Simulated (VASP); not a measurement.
Computed with PBE GGA, VASP's PBE PAW potentials (set 64) (plane waves; VASP).

VASP ran on this input.

File KPOINTS:
```
Automatic mesh
0
Gamma
4 4 4
0.5 0.5 0.5
```

File POSCAR:
```
Ho
1
    3.6309180000     0.0000000000     0.0000000000
   -1.8154590000     3.1444670000     0.0000000000
    0.0000000000     0.0000000000    11.6825020000
Ho
4
Direct
  0.0000000000   0.0000000000   0.0000000000
  0.0000000000   0.0000000000   0.5000000000
  0.3333330000   0.6666670000   0.2500000000
  0.6666670000   0.3333330000   0.7500000000
```

**INCAR**
```
! general
SYSTEM  = Ho
PREC    = Accurate
ENCUT   = 150
LREAL   = .False.
LASPH   = .True.

! electronic loop
EDIFF   = 1E-6
NELM    = 100
ALGO    = Normal
LMAXMIX = 6

! smearing
ISMEAR  = 0
SIGMA   = 0.2

! functional
GGA     = PE

! spin
ISPIN   = 2
MAGMOM  = 4*4.0

! ions
IBRION  = 2
NSW     = 50
ISIF    = 3
EDIFFG  = -0.01

! output
LWAVE   = .False.
LCHARG  = .False.
LORBIT  = 11
```

POTCAR, in this order: Ho (PBE.64 set). Program: vasp_std.

Output of the run:

OUTCAR:
```
 ion  position               nearest neighbor table
   1  0.000  0.000  0.000-   3 3.60   4 3.60   3 3.60   4 3.60   4 3.60   3 3.60
   2  0.000  0.000  0.500-   3 3.60   4 3.60   3 3.60   4 3.60   4 3.60   3 3.60
   3  0.333  0.667  0.250-   1 3.60   2 3.60   1 3.60   2 3.60   1 3.60   2 3.60
   4  0.667  0.333  0.750-   1 3.60   2 3.60   1 3.60   2 3.60   1 3.60   2 3.60
  LATTYP: Found a hexagonal cell.
 ALAT       =     3.6309180000
 C/A-ratio  =     3.2175064267
 Subroutine PRICEL returns:
 Original cell was already a primitive cell.
 Subroutine GETGRP returns: Found 24 space group operations
The static configuration has the point symmetry D_3d.
 The point group associated with its full space group is D_6h.
The dynamic configuration has the point symmetry D_3d.
The overall configuration has the point symmetry D_3d.
 Subroutine INISYM returns: Found 24 space group operations
 Subroutine IBZKPT returns following result:
 Found     12 irreducible k-points:

 Following reciprocal coordinates:
            Coordinates               Weight
  0.125000  0.125000  0.125000     12.000000
  0.375000  0.125000  0.125000     24.000000
 -0.375000  0.125000  0.125000     24.000000
 -0.125000  0.125000  0.125000     12.000000
  0.375000  0.375000  0.125000     12.000000
 -0.375000  0.375000  0.125000     12.000000
  0.125000  0.125000  0.375000     12.000000
  0.375000  0.125000  0.375000     24.000000
 -0.375000  0.125000  0.375000     24.000000
 -0.125000  0.125000  0.375000     12.000000
  0.375000  0.375000  0.375000     12.000000
 -0.375000  0.375000  0.375000     12.000000
   k-points           NKPTS =     12   k-points in BZ     NKDIM =     12   number of bands    NBANDS=     58
   number of dos      NEDOS =    301   number of ions     NIONS =      4
   total plane-waves  NPLWV =  12288
   dimension x,y,z NGX =    16 NGY =   16 NGZ =   48
   dimension x,y,z NGXF=    32 NGYF=   32 NGZF=   96
   ions per type =               4
   PREC   = accura    normal or accurate (medium, high low for compatibility)
   ISTART =      0    job   : 0-new  1-cont  2-samecut
   ICHARG =      2    charge: 1-file 2-atom 10-const
   ISPIN  =      2    spin polarized calculation?
   LNONCOLLINEAR =      F non collinear calculations
   LSORBIT =      F    spin-orbit coupling
   INIWAV =      1    electr: 0-lowe 1-rand  2-diag
   ENCUT  =  150.0 eV  11.02 Ry    3.32 a.u.   3.63  3.63 11.67*2*pi/ulx,y,z
   NELM   =    100;   NELMIN=  2; NELMDL= -5     # of ELM steps
   EDIFF  = 0.1E-05   stopping-criterion for ELM
   LREAL  =      F    real-space projection
   NLSPLINE    = F    spline interpolate recip. space projectors
   LMAXMIX     =    6 max onsite mixed and CHGCAR
   VOSKOWN=      0    Vosko Wilk Nusair interpolation
   EDIFFG = -.1E-01   stopping-criterion for IOM
   NSW    =     50    number of steps for IOM
   NBLOCK =      1;   KBLOCK =     50    inner block; outer block
   IBRION =      2    ionic relax: 0-MD 1-quasi-New 2-CG
   NFREE  =      1    steps in history (QN), initial steepest desc. (CG)
   ISIF   =      3    stress and relaxation
   ISYM   =      2    0-nonsym 1-usesym 2-fastsym
   TEIN   =    0.0    initial temperature
   TEBEG  =    0.0;   TEEND  =   0.0 temperature during run
   SMASS  =  -3.00    Nose mass-parameter (am)
   PSTRESS=    0.0 pullay stress
   NELECT =      84.0000    total number of electrons
   EFERMI =   0.00;   METHOD = LEGACY
   ISMEAR =     0;   SIGMA  =   0.20  broadening in eV -4-tet -1-fermi 0-gaus
   IALGO  =     38    algorithm
   LDIAG  =      T    sub-space diagonalisation (order eigenvalues)
   IMIX   =      4    mixing-type and parameters
     AMIX     =   0.40;   BMIX     =  1.00
     AMIX_MAG =   1.60;   BMIX_MAG =  1.00
     AMIN     =   0.10
   GGA     = PE    functional components
   VOSKOWN =     0    Vosko Wilk Nusair interpolation
...
```

**OSZICAR**
```
...
DAV:  12     0.257258400920E+03    0.15621E+02   -0.16572E+01  2806   0.156E+01    0.124E+02
DAV:  13     0.254801926326E+03   -0.24565E+01   -0.86367E-01  2916   0.418E+00    0.127E+02
DAV:  14     0.253317252031E+03   -0.14847E+01   -0.26715E-01  3334   0.283E+00    0.145E+02
DAV:  15     0.259602484947E+03    0.62852E+01   -0.14234E+01  3104   0.160E+01    0.294E+01
DAV:  16     0.242230673699E+03   -0.17372E+02   -0.36376E+01  3210   0.416E+01    0.888E+01
DAV:  17     0.251393116655E+03    0.91624E+01   -0.34521E+00  3032   0.112E+01    0.693E+01
DAV:  18     0.255885562084E+03    0.44924E+01   -0.30251E+00  3170   0.104E+01    0.382E+01
DAV:  19     0.254929097207E+03   -0.95646E+00   -0.33059E-01  2830   0.500E+00    0.461E+01
DAV:  20     0.255386797696E+03    0.45770E+00   -0.23621E-01  3160   0.552E+00    0.372E+01
DAV:  21     0.254744078617E+03   -0.64272E+00   -0.71826E+00  3148   0.177E+01    0.729E+01
DAV:  22     0.256686609869E+03    0.19425E+01   -0.44470E+00  2800   0.110E+01    0.303E+01
DAV:  23     0.255323849168E+03   -0.13628E+01   -0.88412E-01  2794   0.857E+00    0.514E+01
DAV:  24     0.255955696466E+03    0.63185E+00   -0.10178E-01  2800   0.196E+00    0.456E+01
DAV:  25     0.255810002876E+03   -0.14569E+00   -0.24635E-02  3208   0.118E+00    0.495E+01
DAV:  26     0.255578505171E+03   -0.23150E+00   -0.34995E-01  3248   0.345E+00    0.620E+01
DAV:  27     0.255452170838E+03   -0.12633E+00   -0.42105E-01  3144   0.349E+00    0.754E+01
DAV:  28     0.256256472361E+03    0.80430E+00   -0.13561E-01  2908   0.144E+00    0.695E+01
DAV:  29     0.256127670340E+03   -0.12880E+00   -0.39470E-03  3068   0.257E-01    0.701E+01
DAV:  30     0.255934872157E+03   -0.19280E+00   -0.27152E-02  3218   0.912E-01    0.738E+01
DAV:  31     0.256349566083E+03    0.41469E+00   -0.14168E-01  3028   0.143E+00    0.665E+01
DAV:  32     0.255854205366E+03   -0.49536E+00   -0.10454E-01  2800   0.142E+00    0.724E+01
DAV:  33     0.256358791315E+03    0.50459E+00   -0.22670E-01  3108   0.180E+00    0.642E+01
DAV:  34     0.255989514507E+03   -0.36928E+00   -0.17169E-02  2790   0.659E-01    0.662E+01
DAV:  35     0.256056355607E+03    0.66841E-01   -0.32761E-03  3268   0.245E-01    0.654E+01
DAV:  36     0.256253461173E+03    0.19711E+00   -0.76015E-02  3070   0.130E+00    0.596E+01
DAV:  37     0.256107291562E+03   -0.14617E+00   -0.29658E-01  3048   0.116E+00    0.635E+01
DAV:  38     0.256363274343E+03    0.25598E+00   -0.16823E-01  3220   0.931E-01    0.656E+01
DAV:  39     0.256075639468E+03   -0.28763E+00   -0.10463E+00  3076   0.230E+00    0.806E+01
DAV:  40     0.258163213986E+03    0.20876E+01   -0.26551E+00  3014   0.788E+00    0.269E+01
DAV:  41     0.254418479034E+03   -0.37447E+01   -0.47315E+00  2876   0.108E+01    0.915E+01
DAV:  42     0.258110091757E+03    0.36916E+01   -0.71843E+00  2876   0.153E+01    0.283E+01
DAV:  43     0.253133684598E+03   -0.49764E+01   -0.10026E+01  2792   0.207E+01    0.978E+01
DAV:  44     0.258315794199E+03    0.51821E+01   -0.54266E+00  2784   0.125E+01    0.136E+01
DAV:  45     0.254664031091E+03   -0.36518E+01   -0.42043E+00  2784   0.123E+01    0.725E+01
DAV:  46     0.257662108095E+03    0.29981E+01   -0.37821E+00  2784   0.109E+01    0.150E+01
DAV:  47     0.255053535906E+03   -0.26086E+01   -0.27133E+00  2784   0.103E+01    0.543E+01
DAV:  48     0.256762400442E+03    0.17089E+01   -0.63547E-01  2784   0.501E+00    0.251E+01
DAV:  49     0.255838298719E+03   -0.92410E+00   -0.19596E-01  2856   0.238E+00    0.375E+01
DAV:  50     0.256141340966E+03    0.30304E+00   -0.19414E-02  2944   0.838E-01    0.336E+01
DAV:  51     0.256041282079E+03   -0.10006E+00   -0.31320E-03  2940   0.414E-01    0.355E+01
DAV:  52     0.255639014733E+03   -0.40227E+00   -0.37641E-01  3132   0.204E+00    0.479E+01
DAV:  53     0.256304136968E+03    0.66512E+00   -0.99230E-02  2806   0.193E+00    0.365E+01
DAV:  54     0.255821978898E+03   -0.48216E+00   -0.62875E-02  2796   0.197E+00    0.468E+01
DAV:  55     0.255773393733E+03   -0.48585E-01   -0.70847E-02  3134   0.161E+00    0.573E+01
DAV:  56     0.256151171913E+03    0.37778E+00   -0.29710E-02  3086   0.838E-01    0.602E+01
DAV:  57     0.257349130763E+03    0.11980E+01   -0.27684E+00  3148   0.927E+00    0.176E+01
DAV:  58     0.256052225690E+03   -0.12969E+01   -0.22380E-01  2798   0.246E+00    0.162E+01
DAV:  59     0.255861466825E+03   -0.19076E+00   -0.80935E-02  3104   0.231E+00    0.257E+01
DAV:  60     0.256146449995E+03    0.28498E+00   -0.45002E-02  2866   0.111E+00    0.208E+01
DAV:  61     0.255938454934E+03   -0.20800E+00   -0.67443E-02  3376   0.256E+00    0.325E+01
DAV:  62     0.254752006021E+03   -0.11864E+01   -0.15573E+00  3328   0.966E+00    0.846E+01
DAV:  63     0.257231949768E+03    0.24799E+01   -0.52785E-01  2808   0.351E+00    0.669E+01
DAV:  64     0.256834646159E+03   -0.39730E+00   -0.37659E-02  3188   0.904E-01    0.714E+01
DAV:  65     0.257729088345E+03    0.89444E+00   -0.35086E-01  3296   0.476E+00    0.398E+01
DAV:  66     0.256910429041E+03   -0.81866E+00   -0.11742E-01  3072   0.290E+00    0.255E+01
DAV:  67     0.255490864561E+03   -0.14196E+01   -0.19498E+00  3348   0.133E+01    0.580E+01
DAV:  68     0.256628250580E+03    0.11374E+01   -0.11624E+00  2792   0.656E+00    0.260E+01
DAV:  69     0.255598747545E+03   -0.10295E+01   -0.61870E-01  3012   0.450E+00    0.543E+01
DAV:  70     0.256631883351E+03    0.10331E+01   -0.17292E-01  2828   0.217E+00    0.416E+01
DAV:  71     0.256187759180E+03   -0.44412E+00   -0.94033E-02  2840   0.114E+00    0.491E+01
DAV:  72     0.256510130606E+03    0.32237E+00   -0.27577E-01  3150   0.101E+00    0.435E+01
DAV:  73     0.256388669118E+03   -0.12146E+00   -0.94547E-03  2858   0.544E-01    0.463E+01
DAV:  74     0.256458138874E+03    0.69470E-01   -0.50387E-03  2970   0.376E-01    0.478E+01
DAV:  75     0.256546320392E+03    0.88182E-01   -0.18650E-02  3014   0.466E-01    0.444E+01
DAV:  76     0.256447040420E+03   -0.99280E-01   -0.31096E-03  3152   0.279E-01    0.447E+01
DAV:  77     0.256725909182E+03    0.27887E+00   -0.83172E-01  3160   0.591E+00    0.110E+01
DAV:  78     0.255683470382E+03   -0.10424E+01   -0.41943E-01  2796   0.517E+00    0.319E+01
DAV:  79     0.256128547071E+03    0.44508E+00   -0.65618E-01  2790   0.392E+00    0.162E+01
DAV:  80     0.255761544141E+03   -0.36700E+00   -0.11719E-01  2864   0.248E+00    0.239E+01
DAV:  81     0.255872647200E+03    0.11110E+00   -0.52393E-02  2854   0.905E-01    0.230E+01
DAV:  82     0.255839033727E+03   -0.33613E-01   -0.93205E-03  2976   0.524E-01    0.248E+01
DAV:  83     0.255851506781E+03    0.12473E-01   -0.64318E-03  2844   0.628E-01    0.270E+01
DAV:  84     0.255914347550E+03    0.62841E-01   -0.54365E-03  2822   0.222E-01    0.271E+01
DAV:  85     0.255924152157E+03    0.98046E-02   -0.27661E-04  3234   0.579E-02    0.272E+01
DAV:  86     0.256027612065E+03    0.10346E+00   -0.35931E-02  2946   0.122E+00    0.220E+01
DAV:  87     0.255937142750E+03   -0.90469E-01   -0.93072E-03  2794   0.310E-01    0.213E+01
DAV:  88     0.255949377437E+03    0.12235E-01   -0.16035E-01  3326   0.380E+00    0.149E+01
DAV:  89     0.255801186963E+03   -0.14819E+00   -0.76210E-02  2800   0.167E+00    0.139E+01
DAV:  90     0.255794468220E+03   -0.67187E-02   -0.10939E-02  3182   0.830E-01    0.138E+01
DAV:  91     0.255814495688E+03    0.20027E-01   -0.57270E-03  2948   0.314E-01    0.135E+01
DAV:  92     0.255811533371E+03   -0.29623E-02   -0.30972E-01  3180   0.326E+00    0.193E+01
DAV:  93     0.255976270820E+03    0.16474E+00   -0.79656E-02  2802   0.117E+00    0.163E+01
DAV:  94     0.255974358012E+03   -0.19128E-02   -0.22707E-02  2992   0.491E-01    0.168E+01
DAV:  95     0.255995646553E+03    0.21289E-01   -0.36857E-03  2856   0.188E-01    0.164E+01
DAV:  96     0.256009086026E+03    0.13439E-01   -0.43794E-02  2862   0.612E-01    0.136E+01
DAV:  97     0.255934823361E+03   -0.74263E-01   -0.23400E-01  2828   0.176E+00    0.975E+00
DAV:  98     0.255885284483E+03   -0.49539E-01   -0.59939E-02  2860   0.744E-01    0.783E+00
DAV:  99     0.255857028465E+03   -0.28256E-01   -0.16411E-02  2826   0.101E+00    0.115E+01
DAV: 100     0.255924313290E+03    0.67285E-01   -0.14954E-02  2864   0.756E-01
   6 F= 0.25592431E+03 E0= 0.25607601E+03  d E =0.260299E+03  mag=     0.0954
```

File OUTCAR:
```
------------------------ aborting loop EDIFF was not reached (unconverged)  ----------------------------
  FORCE on cell =-STRESS in cart. coord.  units (eV):
  Direction    XX          YY          ZZ          XY          YZ          ZX
  --------------------------------------------------------------------------------------
  Total    -1035.3332546  -1035.3330394   -939.1874908     -0.0000000      0.0000000      0.0000000
  in kB    -6323.8735953  -6323.8722811  -5736.6098769     -0.0000000      0.0000000      0.0000000
  external PRESSURE =   -6128.1185844 kB  Pullay stress =       0.0000000 kB
  volume of cell :      262.31
      direct lattice vectors                 reciprocal lattice vectors
     4.652288956  0.000000000  0.000000000     0.214947956  0.124100273 -0.000000000
    -2.326144478  4.029000003 -0.000000000     0.000000000  0.248200546 -0.000000000
     0.000000000  0.000000000 13.994056295     0.000000000  0.000000000  0.071458909
 POSITION                                       TOTAL-FORCE (eV/Angst)
 -----------------------------------------------------------------------------------
      0.00000      0.00000      0.00000         0.000000      0.000000     -0.000000
      0.00000      0.00000      6.99703         0.000000     -0.000000     -0.000000
     -0.00000      2.68600      3.49851        -0.000000      0.000000      0.000000
      2.32615      1.34300     10.49554        -0.000000     -0.000000     -0.000000
 -----------------------------------------------------------------------------------
    total drift:                                0.000000     -0.000000      0.000000
  FREE ENERGIE OF THE ION-ELECTRON SYSTEM (eV)
  ---------------------------------------------------
  free  energy   TOTEN  =       255.9243132899 eV

  energy  without entropy=      256.2276977901  energy(sigma->0) =      256.07600554

 total charge

# of ion       s       p       d       f       tot
--------------------------------------------------
    1        2.014   8.711   0.064  11.639  22.427
    2        2.014   8.711   0.064  11.639  22.427
    3        2.014   8.707   0.061  11.411  22.193
    4        2.014   8.707   0.061  11.411  22.193
--------------------------------------------------
tot          8.056  34.836   0.249  46.100  89.240

 magnetization (x)

# of ion       s       p       d       f       tot
--------------------------------------------------
    1       -0.000  -0.000  -0.000  -0.051  -0.051
    2       -0.000  -0.000  -0.000  -0.051  -0.051
    3        0.000   0.001   0.000   0.110   0.112
    4        0.000   0.001   0.000   0.110   0.112
--------------------------------------------------
tot          0.000   0.001   0.001   0.119   0.122
```
(Selected blocks of OUTCAR.)

File CONTCAR:
```
Ho
   1.00000000000000
     4.6522889564227796    0.0000000000000000    0.0000000000000000
    -2.3261444782113898    4.0290000033365239   -0.0000000000000000
     0.0000000000000000    0.0000000000000000   13.9940562953422685
  Ho
     4
Direct
     0.0000000000000000    0.0000000000000000    0.0000000000000000
     0.0000000000000000    0.0000000000000000    0.5000000000000000
     0.3333330000000032    0.6666669999999968    0.2500000000000000
     0.6666669999999968    0.3333330000000032    0.7500000000000000
```

**stdout**
```
...
DAV:  91     0.255814495688E+03    0.20027E-01   -0.57270E-03  2948   0.314E-01    0.135E+01
DAV:  92     0.255811533371E+03   -0.29623E-02   -0.30972E-01  3180   0.326E+00    0.193E+01
DAV:  93     0.255976270820E+03    0.16474E+00   -0.79656E-02  2802   0.117E+00    0.163E+01
DAV:  94     0.255974358012E+03   -0.19128E-02   -0.22707E-02  2992   0.491E-01    0.168E+01
DAV:  95     0.255995646553E+03    0.21289E-01   -0.36857E-03  2856   0.188E-01    0.164E+01
DAV:  96     0.256009086026E+03    0.13439E-01   -0.43794E-02  2862   0.612E-01    0.136E+01
DAV:  97     0.255934823361E+03   -0.74263E-01   -0.23400E-01  2828   0.176E+00    0.975E+00
DAV:  98     0.255885284483E+03   -0.49539E-01   -0.59939E-02  2860   0.744E-01    0.783E+00
DAV:  99     0.255857028465E+03   -0.28256E-01   -0.16411E-02  2826   0.101E+00    0.115E+01
DAV: 100     0.255924313290E+03    0.67285E-01   -0.14954E-02  2864   0.756E-01

   6 F= 0.25592431E+03 E0= 0.25607601E+03  d E =0.260299E+03  mag=     0.0954
 curvature:  -0.00 expect dE=-0.162E+00 dE for cont linesearch -0.160E+00
 ZBRENT: accuracy reached
 trial: gam= 0.00000 g(F)=  0.390E-39 g(S)=  0.365E+05 ort =-0.170E+05 (trialstep = 0.178E+00)
 search vector abs. value=  0.365E+05
 bond charge predicted

 -----------------------------------------------------------------------------
|                                                                             |
|     EEEEEEE  RRRRRR   RRRRRR   OOOOOOO  RRRRRR      ###     ###     ###     |
|     E        R     R  R     R  O     O  R     R     ###     ###     ###     |
|     E        R     R  R     R  O     O  R     R     ###     ###     ###     |
|     EEEEE    RRRRRR   RRRRRR   O     O  RRRRRR       #       #       #      |
|     E        R   R    R   R    O     O  R   R                               |
|     E        R    R   R    R   O     O  R    R      ###     ###     ###     |
|     EEEEEEE  R     R  R     R  OOOOOOO  R     R     ###     ###     ###     |
|                                                                             |
|     Orbital orthonormalization failed in the inversion of matrix            |
|     LAPACK: Routine ZPOTRF failed! kpoint: 1 spin: 1                        |
|                                                                             |
|     Possible solutions for this issue are:                                  |
|     - Please check whether the atoms are too close to each other.           |
|     - Decreasing POTIM might help during relaxations or MDs.                |
|     - Deleting CHGCAR or WAVECAR if incompatible with the structure.        |
|     - Try calculating without symmetrizing (ISYM = 0 or ISYM = -1).         |
|                                                                             |
|       ---->  I REFUSE TO CONTINUE WITH THIS SICK JOB ... BYE!!! <----       |
|                                                                             |
 -----------------------------------------------------------------------------
```

VASP stops with an error: Orbital orthonormalization failed in the inversion of matrix LAPACK: Routine ZPOTRF failed! kpoint: 1 spin: 1 Possible solutions for this issue are: - Please check whether the atoms are too close to each other. - Decreasing POTIM might help during relaxations or MDs. - Deleting CHGCAR or WAVECAR if incompatible with the structure. - Try calculating without symmetrizing (ISYM = 0 or ISYM = -1). ----> I REFUSE TO CONTINUE WITH THIS SICK JOB ... BYE!!! <----

The run did not end as a converged relaxation. A cut-off of 150 eV is far too low for Ho with its 4f electrons in the valence, so energies and stresses are meaningless here: the cell swelled from 133 to 262 Å³, and the last electronic loop shown did not converge. The positive energy, the huge stress and the nearly vanished moments are artefacts, not properties of Ho. The first thing to mend is the cut-off. Energy and stress use the plane-wave basis of the starting cell.

The structure was generated: Ho was put into an ordered model structure, which need not be its known phase. This run relaxes it. Symmetry was kept, so distortions that lower it aren't found. The run is one of a series of settings (EDIFFG = -0.01, ENCUT = 150, IBRION = 2, ISIF = 3, NSW = 50, KPOINTS 4×4×4 Γ-centred mesh shifted by (0.5, 0.5, 0.5) against the base run), some of them coarse on purpose.
